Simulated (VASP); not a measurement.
# Zn2PtRh4O8 (a cell with a defect) in VASP: notebook, part 2 of 2

VASP 6.6.1. The steps go on from the part before.

### Step 3. Single point, PBE

Contents of INCAR:

```
  PREC = Accurate
  ENCUT = 520
  EDIFF = 1E-6
  ISMEAR = 1
  SIGMA = 0.15
  LREAL = Auto
  LASPH = T
  NELM = 100
  ALGO = Fast
  ISIF = 2
  LWAVE = F
  LCHARG = F
  GGA = PE
  NBANDS = 84
```

Contents of KPOINTS:

```
Automatic mesh
0
Gamma
  3 3 3
```

Contents of POSCAR:

```
Zn2PtRh4O8
1.0
   -0.0218350000      4.5423660000      4.5815240000
    4.5111650000     -0.0002430000      4.5599330000
    4.5159050000      4.5255140000     -0.0049830000
Rh O Zn Pt
4 8 2 1
Direct
    0.6271727187      0.6251058193      0.6218175145
    0.1249850910      0.6220541378      0.6185801505
    0.6418586758      0.6083499353      0.1344317581
    0.6228357604      0.1325057037      0.6289615317
    0.3768407442      0.3824243059      0.4007879205
    0.4106926532      0.8813889935      0.8388529642
    0.3947425653      0.3722577504      0.8506797794
    0.8568441528      0.4123346210      0.8818574973
    0.8451799430      0.3834457109      0.3865029564
    0.8699659349      0.8677334777      0.8551736168
    0.4322096958      0.8652679475      0.4372790877
    0.8297081643      0.9003372826      0.4093023746
   -0.0021598089      1.0073468482      0.9843304933
    0.2354037032      0.2590328395      0.2554903526
    0.2220700323      0.9199254295      0.2110187213
```

Potentials or basis: VASP PAW PBE potentials, release 64 (Rh_pv, O, Zn, Pt).

Run with:

```bash
$ cat potpaw_PBE.64/Rh_pv/POTCAR potpaw_PBE.64/O/POTCAR potpaw_PBE.64/Zn/POTCAR potpaw_PBE.64/Pt/POTCAR > POTCAR
$ mpirun -np 1 vasp_std > vasp.out
```

OUTCAR:

```text
PREC = Accurate
   ENCUT = 520
   EDIFF = 1E-6
   ISMEAR = 1
   LREAL = Auto
   LASPH = T
   NELM = 100
   ISIF = 2
   GGA = PE

 ion  position               nearest neighbor table
   1  0.627  0.625  0.622-  11 1.75   6 2.15   9 2.16  12 2.20   7 2.22   8 2.23   3 3.12   4 3.15
                             2 3.19   2 3.26   4 3.26   3 3.27
   2  0.125  0.622  0.619-   5 2.08  10 2.18   8 2.20   7 2.28  12 2.31  15 2.34  11 2.60   4 3.17
                             1 3.19   3 3.23   3 3.23   4 3.25   1 3.26
   3  0.642  0.608  0.134-   8 2.04   9 2.07  10 2.24   5 2.25   6 2.40  15 2.41  11 2.57   4 3.12
                             1 3.12   2 3.23   2 3.23   1 3.27   4 3.31
   4  0.623  0.133  0.629-  12 2.05   7 2.09   6 2.13   5 2.15  10 2.16   9 2.17   3 3.12   1 3.15
                             2 3.17   2 3.25   1 3.26   3 3.31  15 3.37
   5  0.377  0.382  0.401-   2 2.08  14 2.15   4 2.15   3 2.25
   6  0.411  0.881  0.839-   4 2.13   1 2.15  15 2.15  13 2.18   3 2.40
   7  0.395  0.372  0.851-   4 2.09  14 2.13   1 2.22   2 2.28
[... 1427 lines left out ...]

  FORCE on cell =-STRESS in cart. coord.  units (eV):
  Direction    XX          YY          ZZ          XY          YZ          ZX
  --------------------------------------------------------------------------------------
  -------------------------------------------------------------------------------------
  Total       -0.3310113      7.6011676     -3.5510038     -1.7010448     -1.6861226     -3.1068519
  in kB       -2.8265363     64.9070770    -30.3223518    -14.5253794    -14.3979580    -26.5296974
  external PRESSURE =      10.5860630 kB  Pullay stress =       0.0000000 kB

 VOLUME and BASIS-vectors are now :
 -----------------------------------------------------------------------------
  energy-cutoff  :      520.00
  volume of cell :      187.63
      direct lattice vectors                 reciprocal lattice vectors
    -0.021835000  4.542366000  4.581524000    -0.109983493  0.109869778  0.108813086
     4.511165000 -0.000243000  4.559933000     0.110624899 -0.110269051  0.109853814
     4.515905000  4.525514000 -0.004983000     0.110398987  0.110684545 -0.109212383

 POSITION                                       TOTAL-FORCE (eV/Angst)
 -----------------------------------------------------------------------------------
      5.61433      5.66274      5.72075         0.381795      5.602044     -0.295670
      5.59691      3.36697      3.40606         1.187139      1.658807     -3.624703
      3.33743      3.52378      5.71406        -2.239496      0.504286      0.692984
      3.42449      5.67549      3.45462        -0.669669     -0.110886     -0.682346
      3.52687      3.52543      3.46834         0.144351      0.447972      0.584399
      7.75530      5.66154      5.89649        -0.798506      0.447360      1.454897
      5.51229      5.64274      3.50175         0.007389     -1.185299      1.220203
      5.82378      7.88286      5.80148        -0.262320     -0.280667      0.397538
      3.45674      5.58815      5.61877         0.973361     -0.663964     -0.545598
      7.75738      7.82159      7.93831        -0.333331     -0.213480     -0.544484
      5.86864      3.94196      5.92356         0.172081     -4.225827      0.377638
      5.89182      5.62092      7.90477         0.537495      0.738484     -0.745842
      4.45650      8.98716      4.60023        -0.927682     -3.940754     -1.203231
      2.31717      2.22545      2.25841         1.005214      0.339222      1.546401
      5.09803      1.96347      5.21117         0.822179      0.882703      1.367814
 -----------------------------------------------------------------------------------
    total drift:                                0.008924     -0.007470      0.001122

  FREE ENERGIE OF THE ION-ELECTRON SYSTEM (eV)
  ---------------------------------------------------
  free  energy   TOTEN  =       -81.2846004444 eV

  energy  without entropy=      -81.2945893286  energy(sigma->0) =      -81.28793007
```

OSZICAR:

```text
N       E                     dE             d eps       ncg     rms          rms(c)
DAV:   1     0.199416670203E+04    0.19942E+04   -0.75680E+04  2376   0.202E+03
[... 14 lines left out ...]
RMM:  16    -0.812847904967E+02    0.11139E-01   -0.96514E-03  2494   0.383E-01    0.178E-01
RMM:  17    -0.812846663758E+02    0.12412E-03   -0.27060E-03  2653   0.174E-01    0.173E-01
RMM:  18    -0.812846192552E+02    0.47121E-04   -0.48469E-04  3108   0.780E-02    0.820E-02
RMM:  19    -0.812845947238E+02    0.24531E-04   -0.11376E-04  2963   0.383E-02    0.177E-02
RMM:  20    -0.812845991224E+02   -0.43986E-05   -0.36886E-05  3089   0.204E-02    0.934E-03
RMM:  21    -0.812846002862E+02   -0.11638E-05   -0.71832E-06  2438   0.990E-03    0.505E-03
RMM:  22    -0.812846004444E+02   -0.15820E-06   -0.16725E-06  1596   0.510E-03
   1 F= -.81284600E+02 E0= -.81287930E+02  d E =0.998888E-02
```

stdout:

```text
POSCAR found type information on POSCAR RhO ZnPt
 POSCAR found :  4 types and      15 ions
 scaLAPACK will be used
 LDA part: xc-table for (Slater+PW92), standard interpolation
 POSCAR, INCAR and KPOINTS ok, starting setup
 FFT: planning ... GRIDC
 FFT: planning ... GRID_SOFT
 FFT: planning ... GRID
 WAVECAR not read
 entering main loop
```

Wall time 8.9 min (1 thread of Intel Xeon Platinum 8488C (Sapphire Rapids), shared host); peak memory 0.42 GiB.

What came out:

| Quantity | Value |
| --- | --- |
| Free energy | -81.2846 eV |
| Pressure | 1.1 GPa |
| Largest force | 5.623 eV/Å |
| Band gap on the k mesh | 0.08 eV, indirect (least direct gap 0.09 eV) |

Forces on the atoms (eV/Å):
```
Rh   0.382  5.602 -0.296
Rh   1.187  1.659 -3.625
Rh  -2.239  0.504  0.693
Rh  -0.670 -0.111 -0.682
O    0.144  0.448  0.584
O   -0.799  0.447  1.455
O    0.007 -1.185  1.220
O   -0.262 -0.281  0.398
O    0.973 -0.664 -0.546
O   -0.333 -0.213 -0.544
O    0.172 -4.226  0.378
O    0.537  0.738 -0.746
Zn  -0.928 -3.941 -1.203
Zn   1.005  0.339  1.546
Pt   0.822  0.883  1.368
```

Caveat: spin-orbit coupling is left out, which moves the levels of the heavy elements. PBE gaps usually lie below the measured ones, often by a third to a half.

### Step 4. Single point, PBE

Contents of INCAR:

```
SYSTEM = Zn2PtRh4O8
ALGO     = Fast           ! electronic algorithm
EDIFF    = 1E-6           ! SCF threshold, eV
ENCUT    = 520            ! plane-wave cutoff, eV
GGA      = PE             ! functional
ISIF     = 2              ! what is computed and relaxed
ISMEAR   = 1              ! smearing method
LASPH    = .TRUE.         ! aspherical terms in the spheres
LCHARG   = .FALSE.        ! write CHGCAR
LREAL    = Auto         
LWAVE    = .FALSE.        ! write WAVECAR
NBANDS   = 84             ! bands
NELM     = 100            ! most SCF steps
PREC     = Accurate       ! precision mode
SIGMA    = 0.15           ! smearing width, eV
```

Contents of KPOINTS:

```
k-points
0
G
  3 3 3
  0 0 0
```

Contents of POSCAR:

```
Zn2PtRh4O8
1.0
   -0.0218350000      4.5423660000      4.5815240000
    4.5111650000     -0.0002430000      4.5599330000
    4.5159050000      4.5255140000     -0.0049830000
Rh O Zn Pt
4 8 2 1
Direct
    0.6265081687      0.6238321147      0.6267023341
    0.1229528301      0.6152855906      0.6272146677
    0.6492685839      0.6019786683      0.1342554106
    0.6193970046      0.1317105953      0.6320955170
    0.3775037680      0.3879014784      0.4114639750
    0.4297300198      0.8858917162      0.8172327476
    0.4028399925      0.3774171327      0.8344234548
    0.8540530155      0.4227534010      0.8787020323
    0.8290897674      0.3909297296      0.3891314502
    0.8699291516      0.8675971570      0.8463160705
    0.4520656762      0.8720680728      0.4599093397
    0.8154349248      0.9033510084      0.4241926192
   -0.0146062575      1.0149938086      0.9736791469
    0.2350609556      0.2660793393      0.2541379310
    0.2224395784      0.9199295677      0.2079992604
```

Potentials or basis: VASP PAW PBE potentials, release 64 (Rh_pv, O, Zn, Pt).

Run with:

```bash
$ cat potpaw_PBE.64/Rh_pv/POTCAR potpaw_PBE.64/O/POTCAR potpaw_PBE.64/Zn/POTCAR potpaw_PBE.64/Pt/POTCAR > POTCAR
$ mpirun -np 1 vasp_std > vasp.out
```

OUTCAR:

```text
SYSTEM = Zn2PtRh4O8
   EDIFF = 1E-6
   ENCUT = 520
   GGA = PE
   ISIF = 2
   ISMEAR = 1
   LASPH = .TRUE.
   LREAL = Auto
   NELM = 100
   PREC = Accurate

 ion  position               nearest neighbor table
   1  0.627  0.624  0.627-  11 1.63   6 2.07   9 2.14   7 2.16  12 2.17   8 2.19   3 3.15   4 3.16
                             2 3.18   3 3.25   4 3.25   2 3.28
   2  0.123  0.615  0.627-   5 2.02   8 2.13  10 2.14   7 2.22  12 2.35  15 2.40   4 3.15   3 3.17
                             1 3.18   4 3.27   1 3.28   3 3.29
   3  0.649  0.602  0.134-   8 1.98   9 1.98   5 2.24  10 2.25  15 2.45   6 2.45   4 3.12   1 3.15
                             2 3.17   1 3.25   2 3.29   4 3.32
   4  0.619  0.132  0.632-  12 1.98   6 2.01   7 2.03   5 2.10  10 2.12   9 2.15   3 3.12   2 3.15
                             1 3.16   1 3.25   2 3.27   3 3.32  15 3.34
   5  0.378  0.388  0.411-   2 2.02   4 2.10  14 2.21   3 2.24
   6  0.430  0.886  0.817-   4 2.01   1 2.07  15 2.24  13 2.35   3 2.45
   7  0.403  0.377  0.834-   4 2.03   1 2.16  14 2.21   2 2.22
   8  0.854  0.423  0.879-   3 1.98   2 2.13  13 2.15   1 2.19
   9  0.829  0.391  0.389-   3 1.98   1 2.14  14 2.14   4 2.15
  10  0.870  0.868  0.846-  13 2.05   4 2.12   2 2.14   3 2.25
  11  0.452  0.872  0.460-   1 1.63  14 2.25  15 2.51
  12  0.815  0.903  0.424-   4 1.98   1 2.17  15 2.31   2 2.35  13 2.37
  13  0.985  0.015  0.974-  10 2.05   8 2.15  15 2.32   6 2.35  12 2.37
  14  0.235  0.266  0.254-   9 2.14   7 2.21   5 2.21  11 2.25  15 2.42
  15  0.222  0.920  0.208-   6 2.24  12 2.31  13 2.32   2 2.40  14 2.42   3 2.45  11 2.51   4 3.34

  LATTYP: Found a triclinic cell.
 ALAT       =     6.3932542389
 B/A-ratio  =     1.4153918849
 C/A-ratio  =     1.0054563246
 COS(alpha) =     0.0014927817
 COS(beta)  =     0.4994444584
 COS(gamma) =     0.7050153928

  Lattice vectors:

 A1 = (   4.5159050000,   4.5255140000,  -0.0049830000)
 A2 = (   9.0489050000,  -0.0170950000,  -0.0265740000)
 A3 = (   0.0047400000,   4.5257570000,  -4.5649160000)

Analysis of symmetry for initial positions (statically):
=====================================================================
 Subroutine PRICEL returns:
 Original cell was already a primitive cell.

 Routine SETGRP: Setting up the symmetry group for a
 triclinic supercell.

 Subroutine GETGRP returns: Found  1 space group operations
 (whereof  1 operations were pure point group operations)
 out of a pool of  2 trial point group operations.

The static configuration has the point symmetry C_1 .

Analysis of symmetry for dynamics (positions and initial velocities):
=====================================================================
 Subroutine PRICEL returns:
 Original cell was already a primitive cell.

 Routine SETGRP: Setting up the symmetry group for a
 triclinic supercell.

 Subroutine GETGRP returns: Found  1 space group operations
 (whereof  1 operations were pure point group operations)
 out of a pool of  2 trial point group operations.

The dynamic configuration has the point symmetry C_1 .

 Subroutine INISYM returns: Found  1 space group operations
 (whereof  1 operations are pure point group operations),
 and found     1 'primitive' translations

[... 97 lines left out ...]
   NGX,Y,Z   is equivalent  to a cutoff of  12.37, 12.44, 12.48 a.u.
   NGXF,Y,Z  is equivalent  to a cutoff of  24.74, 24.88, 24.96 a.u.
 SYSTEM =  Zn2PtRh4O8
   PREC   = accura    normal or accurate (medium, high low for compatibility)
   ISTART =      0    job   : 0-new  1-cont  2-samecut
   ICHARG =      2    charge: 1-file 2-atom 10-const
   ISPIN  =      1    spin polarized calculation?
   LNONCOLLINEAR =      F non collinear calculations
   LSORBIT =      F    spin-orbit coupling
   LASPH  =      T    aspherical Exc in radial PAW
   ENCUT  =  520.0 eV  38.22 Ry    6.18 a.u.  12.00 11.93 11.89*2*pi/ulx,y,z
   NELM   =    100;   NELMIN=  2; NELMDL= -5     # of ELM steps
   EDIFF  = 0.1E-05   stopping-criterion for ELM
   LREAL  =      T    real-space projection
   EDIFFG = 0.1E-04   stopping-criterion for IOM
   NSW    =      0    number of steps for IOM
   IBRION =     -1    ionic relax: 0-MD 1-quasi-New 2-CG
   NFREE  =      0    steps in history (QN), initial steepest desc. (CG)
   ISIF   =      2    stress and relaxation
   ISYM   =      2    0-nonsym 1-usesym 2-fastsym
   POTIM  = 0.5000    time-step for ionic-motion
   TEBEG  =    0.0;   TEEND  =   0.0 temperature during run
   PSTRESS=    0.0 pullay stress
   NELECT =     142.0000    total number of electrons
   NUPDOWN=      -1.0000    fix difference up-down
   EMIN   =  10.00;   EMAX   =-10.00  energy-range for DOS
   EFERMI =   0.00;   METHOD = LEGACY
   ISMEAR =     1;   SIGMA  =   0.15  broadening in eV -4-tet -1-fermi 0-gaus
   EFERMI_NEDOS =   21; number of points for ismear=-14 and -15
   IALGO  =     68    algorithm
   IMIX   =      4    mixing-type and parameters
     AMIX     =   0.40;   BMIX     =  1.00
     AMIX_MAG =   1.60;   BMIX_MAG =  1.00
  volume/ion in A,a.u.               =      12.51        84.41
  Fermi-wavevector in a.u.,A,eV,Ry     =   1.491894  2.819271 30.283140  2.225748
  Thomas-Fermi vector in A             =   2.604491
   LORBIT       =      0    0 simple, 1 ext, 2 COOP (PROOUT), +10 PAW based schemes
   GGA     = PE    functional components
   LHFCALC =     F    Hartree Fock is set to
   AEXX    =    0.0000 exact exchange contribution
   IVDW    =     0    specifies the selected vdW correction
   LEPSILON=     F    determine dielectric tensor
   LRPA    =     F    only Hartree local field effects (RPA)
 non-spin polarized calculation
 RMM-DIIS sequential band-by-band and
 Methfessel and Paxton  Order N= 1 SIGMA  =   0.15
  energy-cutoff  :      520.00
  volume of cell :      187.63
 maximum number of plane-waves:      5071
   NGX = 23   NGY = 23   NGZ = 23

 number of electron     142.0000001 magnetization

 Free energy of the ion-electron system (eV)
  ---------------------------------------------------
  ext. energy  EPLUGINS =         0.00000000
  ---------------------------------------------------
  free energy    TOTEN  =       -80.97225563 eV

  energy without entropy =      -80.97666395  energy(sigma->0) =      -80.97372507

 E-fermi :   5.5702     XC(G=0): -11.4353

 val. band max:        5.5482411040   @ k =   0.0000  -0.3333   0.3333
 cond. band min:       5.5961534860   @ k =  -0.3333  -0.0000   0.3333
 fundamental gap:      0.0479123821
 Fermi energy:         5.5701637864

 k-point     1 :       0.0000    0.0000    0.0000
  band No.  band energies     occupation
      1     -42.6862      2.00000
      2     -41.8443      2.00000
      3     -41.6215      2.00000
      4     -41.5477      2.00000
      5     -41.4296      2.00000
      6     -41.3847      2.00000
[... 1193 lines left out ...]
     82       9.2381      0.00000
     83      10.8912      0.00000
 [bands above 83 left out]

------------------------ aborting loop because EDIFF is reached ----------------------------------------

  FORCE on cell =-STRESS in cart. coord.  units (eV):
  Direction    XX          YY          ZZ          XY          YZ          ZX
  --------------------------------------------------------------------------------------
  -------------------------------------------------------------------------------------
  Total        5.0672679     13.4203687     -1.2662881     -3.6740100     -3.9601907     -2.7080319
  in kB       43.2698719    114.5977756    -10.8129515    -31.3727129    -33.8164368    -23.1241357
  external PRESSURE =      49.0182320 kB  Pullay stress =       0.0000000 kB

 VOLUME and BASIS-vectors are now :
 -----------------------------------------------------------------------------
  energy-cutoff  :      520.00
  volume of cell :      187.63
      direct lattice vectors                 reciprocal lattice vectors
    -0.021835000  4.542366000  4.581524000    -0.109983493  0.109869778  0.108813086
     4.511165000 -0.000243000  4.559933000     0.110624899 -0.110269051  0.109853814
     4.515905000  4.525514000 -0.004983000     0.110398987  0.110684545 -0.109212383

 POSITION                                       TOTAL-FORCE (eV/Angst)
 -----------------------------------------------------------------------------------
      5.63066      5.68183      5.71187        -1.341057      9.727445     -1.544181
      5.60541      3.39682      3.36585         1.060496      0.606286     -1.705094
      3.30773      3.55664      5.71895        -0.602237     -0.959115      0.344686
      3.43513      5.67405      3.43522        -0.848984     -0.107418      0.111559
      3.59978      3.57675      3.49630        -0.720672      0.069912      0.214624
      7.67757      5.65017      6.00435         1.079551      1.129331     -0.100530
      5.46197      5.60595      3.56246         0.996199     -0.797441      0.814680
      5.85660      7.85590      5.83621        -1.184206      0.050085     -0.156167
      3.50273      5.52695      5.57917         0.643030      0.375120      0.018698
      7.71676      7.78134      7.93757         0.097843      0.256332     -0.550600
      6.00108      4.13456      6.04543         0.958991    -10.165813      1.239478
      5.97297      5.62347      7.85304        -0.664311      1.084930      0.382861
      4.44317      8.88241      4.57812        -0.493330     -2.069385     -0.653406
      2.34286      2.21777      2.28898         0.515876      0.273714      0.857565
      5.08440      1.95148      5.21289         0.502811      0.526018      0.725827
 -----------------------------------------------------------------------------------
    total drift:                                0.002607      0.002013      0.004669

  FREE ENERGIE OF THE ION-ELECTRON SYSTEM (eV)
  ---------------------------------------------------
  free  energy   TOTEN  =       -80.9722556345 eV

  energy  without entropy=      -80.9766639539  energy(sigma->0) =      -80.97372507
```

Run time: 7.8 min. Hardware: 1 thread of Intel Xeon Platinum 8488C (Sapphire Rapids), shared host; peak memory 0.41 GiB.

Results:

```
Free energy            : -80.9723 eV
Pressure               : 4.9 GPa
Largest force          : 10.286 eV/Å
Band gap on the k mesh : 0.05 eV, indirect (least direct gap 0.09 eV)
```

Forces on the atoms (eV/Å):
```
Rh   -1.341   9.727  -1.544
Rh    1.060   0.606  -1.705
Rh   -0.602  -0.959   0.345
Rh   -0.849  -0.107   0.112
O    -0.721   0.070   0.215
O     1.080   1.129  -0.101
O     0.996  -0.797   0.815
O    -1.184   0.050  -0.156
O     0.643   0.375   0.019
O     0.098   0.256  -0.551
O     0.959 -10.166   1.239
O    -0.664   1.085   0.383
Zn   -0.493  -2.069  -0.653
Zn    0.516   0.274   0.858
Pt    0.503   0.526   0.726
```

Caveat: spin-orbit coupling is left out, which moves the levels of the heavy elements.
